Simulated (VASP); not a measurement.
# Black phosphorene monolayer: relaxation and electronic structure, part 2 of 3

Aim: model black phosphorene monolayer by a slab and find how far its highest filled level lies below the vacuum.

VASP 6.6.1; PBE with D3(BJ); plane waves and PAW (P).

So far. Step 2 (Surface relaxation): The run ended after 13 ionic steps, 0.130 eV below its first step, once forces and stress met EDIFFG = -0.02.

### 3. Potential and states of the slab

A static run writes the electrostatic potential without exchange and correlation (LVHAR), which is flat in the vacuum and gives the level to count from. The dipole correction cancels the field that unlike faces would set up across the vacuum.

The input, INCAR:

```
SYSTEM = P
PREC = Normal
ENCUT = 340
EDIFF = 1E-06
NELM = 120
ISMEAR = -1
SIGMA = 0.05
LREAL = .FALSE.
ALGO = Fast
GGA = PE
IVDW = 12
NBANDS = 24
LORBIT = 11
LWAVE = .FALSE.
LCHARG = .TRUE.
IDIPOL = 3
LDIPOL = .TRUE.
DIPOL = 0.5 0.5 0.5
LVHAR = .TRUE.
LVACPOTAV = .TRUE.
LELF = .TRUE.
NEDOS = 1500
```

The input, POSCAR:

```
P
1.0
    4.4393869838      0.0000000000      0.0000000000
    0.0000000000      3.2895064626      0.0000000000
    0.0000000000      0.0000000000     20.2400000000
P
4
Direct
    0.0826516467      0.0000000000      0.4476830114
    0.4170898279      0.5000000000      0.4476572422
    0.9173483533      0.0000000000      0.5523169886
    0.5829101721      0.5000000000      0.5523427578
```

The input, KPOINTS:

```
Automatic mesh
0
Gamma
8 10 1
0 0 0
```

The input, KPOINTS_OPT:

```
Line mode
14
Line-mode
Reciprocal
  0.00000000   0.00000000   0.00000000 GAMMA
 -0.50000000   0.00000000   0.00000000 X

 -0.50000000   0.00000000   0.00000000 X
 -0.50000000  -0.50000000   0.00000000 S

 -0.50000000  -0.50000000   0.00000000 S
  0.00000000  -0.50000000   0.00000000 Y

  0.00000000  -0.50000000   0.00000000 Y
  0.00000000   0.00000000   0.00000000 GAMMA

  0.00000000   0.00000000   0.00000000 GAMMA
 -0.50000000  -0.50000000   0.00000000 S
```

The projector-augmented-wave data sets are P (PBE family, release 64).

On the command line:

```bash
> mpirun -np 2 vasp_std
```

The program printed:

```text
[banner, memory and clock lines left out]
running    2 mpi-ranks, on    1 nodes
 distrk:  each k-point on    2 cores,    1 groups
 distr:  one band on    1 cores,    2 groups

 POSCAR found type information on POSCAR P
 POSCAR found :  1 types and       4 ions
 LDA part: xc-table for (Slater+PW92), standard interpolation
 POSCAR, INCAR and KPOINTS ok, starting setup
 FFT: planning ... GRIDC
 FFT: planning ... GRID_SOFT
 FFT: planning ... GRID
 WAVECAR not read
 entering main loop
       N       E                     dE             d eps       ncg     rms          rms(c)
DAV:   1     0.943330013508E+02    0.94333E+02   -0.50059E+03  1448   0.423E+02
DAV:   2    -0.112880426041E+02   -0.10562E+03   -0.10013E+03  2072   0.109E+02
DAV:   3    -0.214160502382E+02   -0.10128E+02   -0.10042E+02  1872   0.359E+01
DAV:   4    -0.216490268758E+02   -0.23298E+00   -0.23285E+00  2152   0.665E+00
DAV:   5    -0.216521536178E+02   -0.31267E-02   -0.31267E-02  2072   0.655E-01    0.104E+01
RMM:   6    -0.215008783251E+02    0.15128E+00   -0.62085E-02  1656   0.870E-01    0.623E+00
RMM:   7    -0.214287479088E+02    0.72130E-01   -0.14365E-01  1894   0.137E+00    0.284E-01
RMM:   8    -0.214272113399E+02    0.15366E-02   -0.11461E-02  1817   0.498E-01    0.959E-02
RMM:   9    -0.214271852923E+02    0.26048E-04   -0.21213E-03  2022   0.212E-01    0.111E-01
RMM:  10    -0.214271438619E+02    0.41430E-04   -0.42474E-04  1941   0.927E-02    0.548E-02
RMM:  11    -0.214271970339E+02   -0.53172E-04   -0.40602E-04  1938   0.661E-02    0.392E-02
RMM:  12    -0.214274876935E+02   -0.29066E-03   -0.91158E-05  2000   0.370E-02    0.203E-02
RMM:  13    -0.214277847297E+02   -0.29704E-03   -0.76793E-05  1986   0.270E-02    0.437E-03
RMM:  14    -0.214279358911E+02   -0.15116E-03   -0.20977E-05  2035   0.158E-02    0.613E-03
RMM:  15    -0.214279733597E+02   -0.37469E-04   -0.46786E-06  1871   0.761E-03    0.492E-03
RMM:  16    -0.214280009579E+02   -0.27598E-04   -0.23030E-06  1794   0.469E-03    0.937E-04
RMM:  17    -0.214280043423E+02   -0.33844E-05   -0.49924E-07  1680   0.235E-03    0.129E-03
RMM:  18    -0.214280140485E+02   -0.97062E-05   -0.35556E-07  1641   0.173E-03    0.404E-04
RMM:  19    -0.214280175614E+02   -0.35129E-05   -0.68331E-08  1412   0.974E-04    0.229E-04
RMM:  20    -0.214280219106E+02   -0.43492E-05   -0.80989E-08  1459   0.931E-04    0.163E-04
RMM:  21    -0.214280226184E+02   -0.70777E-06   -0.77597E-09  1245   0.672E-04
|                                                                             |
|           W    W    AA    RRRRR   N    N  II  N    N   GGGG   !!!           |
|           W    W   A  A   R    R  NN   N  II  NN   N  G    G  !!!           |
|           W    W  A    A  R    R  N N  N  II  N N  N  G       !!!           |
|           W WW W  AAAAAA  RRRRR   N  N N  II  N  N N  G  GGG   !            |
|           WW  WW  A    A  R   R   N   NN  II  N   NN  G    G                |
|           W    W  A    A  R    R  N    N  II  N    N   GGGG   !!!           |
|                                                                             |
|     Did not find any points to average over, which means that no vacuum     |
|     field-free region was found. Please increase the size of  your cell     |
|     in the dimension of the dipole correction to obtain accurate            |
|     workfunction values.                                                    |
|                                                                             |

   1 F= -.22420868E+02 E0= -.22420857E+02  d E =-.220630E-04
 Start KPOINTS_OPT (optional k-point list driver)
k-point batch [1-30\70]
       N       E                     dE             ncg
DAV:   1    -0.158512674956E+04   -0.11091E+05     1440
DAV:   2    -0.460739117265E+04   -0.30223E+04     2104
DAV:   3    -0.491384658745E+04   -0.30646E+03     1960
DAV:   4    -0.492035047290E+04   -0.65039E+01     2112
DAV:   5    -0.492045219634E+04   -0.10172E+00     2120
DAV:   6    -0.492045454488E+04   -0.23485E-02     2136
DAV:   7    -0.492045460852E+04   -0.63641E-04     2144
DAV:   8    -0.492045461069E+04   -0.21689E-05     1816
DAV:   9    -0.492045461082E+04   -0.12756E-06     1392
[...]
k-point batch [61-70\70]
       N       E                     dE             ncg
DAV:   1     0.404012569873E+04   -0.47685E+04      480
DAV:   2     0.300085792575E+04   -0.10393E+04      680
DAV:   3     0.290857641296E+04   -0.92282E+02      632
DAV:   4     0.290653887517E+04   -0.20375E+01      688
DAV:   5     0.290651494046E+04   -0.23935E-01      712
DAV:   6     0.290651423301E+04   -0.70745E-03      712
DAV:   7     0.290651420338E+04   -0.29631E-04      712
DAV:   8     0.290651420157E+04   -0.18125E-05      600
DAV:   9     0.290651420154E+04   -0.27688E-07      464
```

Run time: 44 s. Hardware: 2 MPI ranks of AMD EPYC 9R45, shared host; peak memory 0.38 GiB.

From OUTCAR (step 3):

```text
  LATTYP: Found a simple orthorhombic cell.
 ALAT       =     3.2895064626
 B/A-ratio  =     1.3495601952
 C/A-ratio  =     6.1528986886

The static configuration has the point symmetry C_2h.

 Found     30 irreducible k-points:

   k-points           NKPTS =     30   k-points in BZ     NKDIM =     30   number of bands    NBANDS=     24

   dimension x,y,z NGX =    20 NGY =   16 NGZ =   96
   dimension x,y,z NGXF=    40 NGYF=   32 NGZF=  192

   ENCUT  =  340.0 eV  24.99 Ry    5.00 a.u.   6.67  4.95 30.43*2*pi/ulx,y,z

   NELECT =      20.0000    total number of electrons

 E-fermi :  -1.7014

 k-point     1 :       0.0000    0.0000    0.0000
  band No.  band energies     occupation
    ...
      6      -6.6285      2.00000
      7      -5.5506      2.00000
      8      -3.9649      2.00000
      9      -3.8497      2.00000
     10      -2.0875      1.99911
     11      -1.3470      0.00167
     12      -0.5085      0.00000
     13       0.6612      0.00000
     14       1.3808      0.00000
     15       2.2750      0.00000
    ...

 k-point     2 :       0.1250    0.0000    0.0000
  band No.  band energies     occupation
    ...
      6      -6.4144      2.00000
      7      -5.4845      2.00000
      8      -3.8966      2.00000
      9      -3.5179      2.00000
     10      -2.6792      2.00000
     11      -0.8286      0.00000
     12      -0.4408      0.00000
     13       0.4974      0.00000
     14       1.2701      0.00000
     15       2.4490      0.00000
    ...

 Edisp (eV)   -0.99285

  Total      -0.02556     0.04136    -0.02710     0.00000     0.00000    -0.01356
  in kB      -0.13857     0.22418    -0.14691     0.00000     0.00000    -0.07351
  external pressure =       -0.02 kB  Pullay stress =        0.00 kB

  energy-cutoff  :      340.00
  volume of cell :      295.57
      direct lattice vectors                 reciprocal lattice vectors
     4.439386984  0.000000000  0.000000000     0.225256326  0.000000000  0.000000000
     0.000000000  3.289506463  0.000000000     0.000000000  0.303996971  0.000000000
     0.000000000  0.000000000 20.240000000     0.000000000  0.000000000  0.049407115

 POSITION                                       TOTAL-FORCE (eV/Angst)
 -----------------------------------------------------------------------------------
      0.36692      0.00000      9.06110         0.007646      0.000000     -0.010762
      1.85162      1.64475      9.06058        -0.001266      0.000000     -0.000296
      4.07246      0.00000     11.17890        -0.007646      0.000000      0.010762
      2.58776      1.64475     11.17942         0.001266     -0.000000      0.000296
 -----------------------------------------------------------------------------------
    total drift:                                0.000000     -0.000000     -0.000000

  FREE ENERGIE OF THE ION-ELECTRON SYSTEM (eV)
  ---------------------------------------------------
  free  energy   TOTEN  =       -22.4208681971 eV

  energy  without entropy=      -22.4208461341  energy(sigma->0) =      -22.42085717

 vacuum level on the upper side and lower side of the slab         2.828         2.828

 total charge
# of ion       s       p       d       tot
------------------------------------------
    1        1.080   1.388   0.000   2.469
    2        1.080   1.388   0.000   2.468
    3        1.080   1.388   0.000   2.469
    4        1.080   1.388   0.000   2.468
--------------------------------------------------
tot          4.322   5.553   0.000   9.874

[... 3 parts as in an earlier step ...]

[... 6 further parts left out ...]
```

Within 0.02 Å the cell has space group Pmna; at a tight tolerance a small distortion makes it P2/m.

This step gave:

* electronic steps: 21
* free energy (TOTEN): -22.42 eV
* Fermi energy: -1.701 eV
* least gap on mesh and path: 0.7385 eV
* least direct gap on mesh and path: 0.7405 eV
* vacuum levels: 2.828, 2.828 eV
* ionisation potentials of the upper and lower face: 4.913, 4.913 eV
* electron affinities of the upper and lower face: 4.175, 4.175 eV

Electronic bands along the path, in eV, zero at the valence-band top; v1 is the highest filled band, c1 the lowest empty one:

| point | v4 | v3 | v2 | v1 | c1 | c2 | c3 | c4 |
| --- | --- | --- | --- | --- | --- | --- | --- | --- |
| Γ | -3.47 | -1.88 | -1.76 | 0.00 | 0.74 | 1.58 | 2.75 | 3.47 |
| 0.46 of the way | -3.24 | -1.93 | -1.33 | -0.71 | 1.73 | 1.96 | 2.23 | 3.20 |
| X | -2.57 | -2.57 | -1.05 | -1.05 | 2.12 | 2.12 | 3.50 | 3.50 |
| 0.54 of the way | -2.97 | -2.96 | -1.57 | -1.57 | 2.91 | 2.91 | 3.63 | 3.63 |
| S | -4.87 | -4.87 | -1.31 | -1.30 | 2.41 | 2.42 | 4.26 | 4.26 |
| 0.46 of the way | -3.90 | -3.89 | -1.41 | -1.41 | 1.93 | 1.94 | 3.06 | 3.06 |
| Y | -2.75 | -2.75 | -2.04 | -2.04 | 1.29 | 1.29 | 1.95 | 1.96 |
| 0.46 of the way | -3.97 | -2.96 | -1.72 | -0.57 | 1.14 | 1.55 | 3.02 | 3.39 |
| Γ | -3.47 | -1.88 | -1.76 | 0.00 | 0.74 | 1.58 | 2.75 | 3.47 |
| 0.46 of the way | -3.51 | -2.77 | -1.52 | -1.17 | 2.07 | 2.28 | 2.58 | 4.68 |
| S | -4.87 | -4.87 | -1.31 | -1.30 | 2.41 | 2.42 | 4.26 | 4.26 |

The density of states has structure finer than the step of the table below, so its rows give means over 1 eV, whole bins alone (the curve runs from -12.0 to 8.64 eV). Peaks (eV: height): total -1.4: 4.52, 2.7: 4.98, 5.0: 5.02, 6.0: 4.70, 6.8: 5.48, 7.4: 6.13, 7.7: 6.32; P s -11.5: 0.487, -9.2: 1.09, -8.6: 0.627, -7.8: 0.338, -7.0: 0.556, -4.5: 0.415, 2.7: 0.334; P p -5.0: 1.18, -3.5: 1.15, -3.1: 1.58, -1.8: 1.19, -1.4: 1.81, 2.7: 1.50, 3.6: 1.30.

Means over bins of 0.073 eV. Density of states against energy, zero at the valence-band top; means over each step; values in states/eV/cell:

| energy (eV) | total | P s | P p |
| --- | --- | --- | --- |
| -11 | 0.310 | 0.150 | 0.0281 |
| -10 | 0.889 | 0.392 | 0.115 |
| -9 | 1.48 | 0.649 | 0.180 |
| -8 | 0.670 | 0.268 | 0.102 |
| -7 | 0.486 | 0.184 | 0.0895 |
| -6 | 1.15 | 0.0894 | 0.401 |
| -5 | 2.31 | 0.161 | 0.883 |
| -4 | 1.88 | 0.180 | 0.660 |
| -3 | 2.49 | 0.146 | 1.01 |
| -2 | 1.99 | 0.0935 | 0.801 |
| -1 | 2.24 | 0.121 | 0.924 |
| 0 | 0.270 | 0.0118 | 0.122 |
| 1 | 0.798 | 0.0549 | 0.201 |
| 2 | 2.38 | 0.183 | 0.623 |
| 3 | 3.53 | 0.206 | 1.10 |
| 4 | 2.47 | 0.0964 | 0.801 |
| 5 | 3.47 | 0.0883 | 0.673 |
| 6 | 3.84 | 0.0402 | 0.406 |
| 7 | 4.84 | 0.0809 | 0.468 |
| 8 | 4.74 | 0.0566 | 0.382 |

Zero at the Fermi level. Planar average of the electrostatic potential against height:

| height (Å) | planar average of the electrostatic potential (eV) |
| --- | --- |
| 0.0 | 4.53 |
| 0.5 | 4.53 |
| 1.0 | 4.53 |
| 1.5 | 4.53 |
| 2.0 | 4.53 |
| 2.5 | 4.53 |
| 3.0 | 4.53 |
| 3.5 | 4.53 |
| 4.0 | 4.53 |
| 4.5 | 4.53 |
| 5.0 | 4.53 |
| 5.5 | 4.53 |
| 6.0 | 4.52 |
| 6.5 | 4.50 |
| 7.0 | 4.40 |
| 7.5 | 3.96 |
| 8.0 | 1.98 |
| 8.5 | -6.78 |
| 9.0 | -18.2 |
| 9.5 | -11.3 |
| 10.0 | -1.06 |
| 10.5 | -4.58 |
| 11.0 | -17.2 |
| 11.5 | -13.9 |
| 12.0 | -0.458 |
| 12.5 | 3.35 |
| 13.0 | 4.27 |
| 13.5 | 4.47 |
| 14.0 | 4.52 |
| 14.5 | 4.53 |
| 15.0 | 4.53 |
| 15.5 | 4.53 |
| 16.0 | 4.53 |
| 16.5 | 4.53 |
| 17.0 | 4.53 |
| 17.5 | 4.53 |
| 18.0 | 4.53 |
| 18.5 | 4.53 |
| 19.0 | 4.53 |
| 19.5 | 4.53 |
| 20.0 | 4.53 |

Valence density in the ca plane at fractional y = 0.000, with atoms of P within 0.2 Å of it. It is the smooth field of the valence electrons, not physical close to the nuclei.

Ten even steps from '0' (-0.07 e/Å³) to '9' (0.77 e/Å³), each cell a mean:
```
00000000000000000000124798889801862100000000
00000000000000000000112455457734752100000000
00000000000000000000011222234787631100000000
00000000000000000000001111113455321000000000
00000000000000000000001111112233211000000000
00000000000000000000011111111122111000000000
00000000000000000000011122211111110000000000
00000000000000000000011244321111110000000000
00000000000000000000112467532111111000000000
00000000000000000000124766753333211000000000
00000000000000000000126810786677531100000000
00000000000000000000126953999978952100000000
```
Columns run along c (16.0 Å, from fractional 0.01 to 0.80 of the cell), rows up along a (4.4 Å). Atoms in or near the plane, at fractional coordinates: P at (0.45, 0.08), P at (0.55, 0.92).

ELF in the ca plane at fractional y = 0.000, with atoms of P within 0.2 Å of it. It is the smooth field of the valence electrons, not physical close to the nuclei.

Ten even steps from '0' (0.00) to '9' (0.97), each cell a mean:
```
00000000000000000014799998888625899741000000
00000000000000000001478998666534787520000000
00000000000000000000023554234555553200000000
00000000000000000000000000012454321000000000
00000000000000000000000000001232100000000000
00000000000000000000000000000111000000000000
00000000000000000000000112110000000000000000
00000000000000000000001234421000000000000000
00000000000000000000023456542112210000000000
00000000000000000001357644565568875310000000
00000000000000000013689852577889999731000000
00000000000000000025799985789878999852000000
```
Columns run along c (16.0 Å, from fractional 0.01 to 0.80 of the cell), rows up along a (4.4 Å). Atoms in or near the plane, at fractional coordinates: P at (0.45, 0.08), P at (0.55, 0.92).

Electrostatic potential energy in the ca plane at fractional y = 0.000, with atoms of P within 0.2 Å of it. With pseudopotentials it is smooth inside the atoms' cores, unlike the true potential.

Ten even steps from '0' (-57 eV) to '9' (3 eV), each cell a mean:
```
99999999999999999999999732686000179999999999
99999999999999999999999988886100289999999999
99999999999999999999999999998523689999999999
99999999999999999999999999999888899999999999
99999999999999999999999999999999999999999999
99999999999999999999999999999999999999999999
99999999999999999999999999999999999999999999
99999999999999999999999988999999999999999999
99999999999999999999999766789999999999999999
99999999999999999999998400379999999999999999
99999999999999999999997100068766899999999999
99999999999999999999998200177300489999999999
```
Columns run along c (16.0 Å, from fractional 0.01 to 0.80 of the cell; values clipped at the 3rd and 97th percentile), rows up along a (4.4 Å). Atoms in or near the plane, at fractional coordinates: P at (0.45, 0.08), P at (0.55, 0.92).

The vacuum level lies 4.91 eV above the highest filled level at the upper face; both faces agree, as the slab has next to no dipole.

The program found no field-free point at its default tolerance, but its printed level agrees with the flat part of the planar average.

(Continued in part 3 of 3.)

[Lines on the potential files, build, host, timing and source positions are cut from VASP's logs without a mark.]

[Logs are printed without paths, hosts, clocks, repeated set-up lines and the standing remarks that a program may print on its own settings, such as how far it seeks lower states.]

[Hosts, paths, dates, database ids (printed as entryN), source tags and the programs' standing remarks are cut or masked in the printed files.]

[Runs that stopped without an error message from VASP are left out.]

[In band tables of VASP the shares of atoms and orbitals are scaled to a sum of 1 inside the atoms' spheres.]
